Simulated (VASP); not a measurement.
All values below come from PBE GGA, VASP's PBE PAW potentials (set 64) (plane waves; VASP).

A VASP calculation is set up with these files.

### POSCAR
```
Li2S
4.0336010
  0.0000000000   0.7071067484   0.7071067484
  0.7212488833   0.0000000000   0.7071067484
  0.7212488833   0.7071067484   0.0000000000
Li S
2 1
Cart
  0.3606244417   0.3535533742   0.3535533742
  1.0818733250   1.0606601226   1.0606601226
  0.0000000000   0.0000000000   0.0000000000
```

INCAR:
```
SYSTEM = Li2S
PREC = Accurate
ENCUT = 600
EDIFF = 1E-7
NELM = 100
ALGO = Normal
LREAL = .FALSE.
LASPH = .TRUE.
ISMEAR = 0
SIGMA = 0.05
GGA = PE
LWAVE = .FALSE.
LCHARG = .FALSE.
ISIF = 2
```

**KPOINTS**
```
Automatic mesh
0
Gamma
8 8 8
0 0 0
```

POTCAR, in this order: Li_sv S (PBE.64 set). Program: vasp_std.

Problem. What does the run give for the energy per atom (σ→0)?

Solution. 
energy per atom (σ→0): -385.7 kJ/mol-atom

**OSZICAR**
```
...
DAV:   9    -0.119907280854E+02    0.71026E-03   -0.24621E-03  1628   0.289E-01    0.219E-01
DAV:  10    -0.119913902224E+02   -0.66214E-03   -0.15401E-03  1316   0.240E-01    0.126E-01
DAV:  11    -0.119913769743E+02    0.13248E-04   -0.77593E-05  1714   0.657E-02    0.357E-02
DAV:  12    -0.119913824388E+02   -0.54645E-05   -0.11473E-05  1334   0.237E-02    0.376E-03
DAV:  13    -0.119913821429E+02    0.29588E-06   -0.17738E-06  1878   0.937E-03    0.703E-03
DAV:  14    -0.119913820359E+02    0.10699E-06   -0.22834E-07  1268   0.402E-03    0.157E-03
DAV:  15    -0.119913820826E+02   -0.46737E-07   -0.38331E-08   768   0.208E-03
   1 F= -.11991382E+02 E0= -.11991382E+02  d E =-.491435E-19
```

The compound is Li2S in the antifluorite structure. This cell was strained or had an atom moved on purpose.
